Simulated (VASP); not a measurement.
A convergence study with VASP on Sn (diamond): one setting is varied, all else stays as given below, so the limit is that of these other settings. Each run relaxes cell and ions from the cell shown.

```xyz
2
Lattice="0.0000 3.2445 3.2445 3.2445 0.0000 3.2445 3.2445 3.2445 0.0000" Properties=species:S:1:pos:R:3 pbc="T T T"
Sn     0.0000     0.0000     0.0000
Sn     1.6222     1.6222     1.6222
```

All values below come from LDA (Ceperley-Alder, Perdew-Zunger), VASP's LDA PAW potentials (set 64) (plane waves; VASP). The tightest run used: 550 eV cut-off, 11×11×11 Γ-centred mesh, Gaussian smearing of 0.050 eV, potentials Sn_d.

Question: The settings run are 2×2×2 mesh; 3×3×3 mesh; 4×4×4 mesh; 5×5×5 mesh; 6×6×6 mesh; 7×7×7 mesh; 8×8×8 mesh; 9×9×9 mesh; 10×10×10 mesh; 11×11×11 mesh. From which on does the relaxed volume stay within 0.1 Å³/atom of the tightest run?

Answer: From 6×6×6 mesh on: it is off by 0.048 there and by no more than 0.1 in any finer run, while 5×5×5 mesh is off by 0.167.
```json
[
 {"setting": "2×2×2 mesh", "relaxed volume (Å³/atom)": "41.270", "E (eV/atom)": "-3.5457", "irreducible k-points": "3", "difference judged (Å³/atom)": "7.352"},
 {"setting": "3×3×3 mesh", "relaxed volume (Å³/atom)": "35.591", "E (eV/atom)": "-4.1775", "irreducible k-points": "4", "difference judged (Å³/atom)": "1.673"},
 {"setting": "4×4×4 mesh", "relaxed volume (Å³/atom)": "34.421", "E (eV/atom)": "-4.3720", "irreducible k-points": "8", "difference judged (Å³/atom)": "0.502"},
 {"setting": "5×5×5 mesh", "relaxed volume (Å³/atom)": "34.086", "E (eV/atom)": "-4.4303", "irreducible k-points": "10", "difference judged (Å³/atom)": "0.167"},
 {"setting": "6×6×6 mesh", "relaxed volume (Å³/atom)": "33.967", "E (eV/atom)": "-4.4532", "irreducible k-points": "16", "difference judged (Å³/atom)": "0.048"},
 {"setting": "7×7×7 mesh", "relaxed volume (Å³/atom)": "33.924", "E (eV/atom)": "-4.4623", "irreducible k-points": "20", "difference judged (Å³/atom)": "0.006"},
 {"setting": "8×8×8 mesh", "relaxed volume (Å³/atom)": "33.906", "E (eV/atom)": "-4.4666", "irreducible k-points": "29", "difference judged (Å³/atom)": "0.012"},
 {"setting": "9×9×9 mesh", "relaxed volume (Å³/atom)": "33.904", "E (eV/atom)": "-4.4687", "irreducible k-points": "35", "difference judged (Å³/atom)": "0.014"},
 {"setting": "10×10×10 mesh", "relaxed volume (Å³/atom)": "33.910", "E (eV/atom)": "-4.4699", "irreducible k-points": "47", "difference judged (Å³/atom)": "0.008"},
 {"setting": "11×11×11 mesh", "relaxed volume (Å³/atom)": "33.918", "E (eV/atom)": "-4.4705", "irreducible k-points": "56", "difference judged (Å³/atom)": "0.000"}
]
```

Left out are rungs that failed or repeat a setting and relaxations that didn't move; long series are thinned to 24 rows.

The compound is Sn in the diamond structure, grey tin, stable below 13 °C.
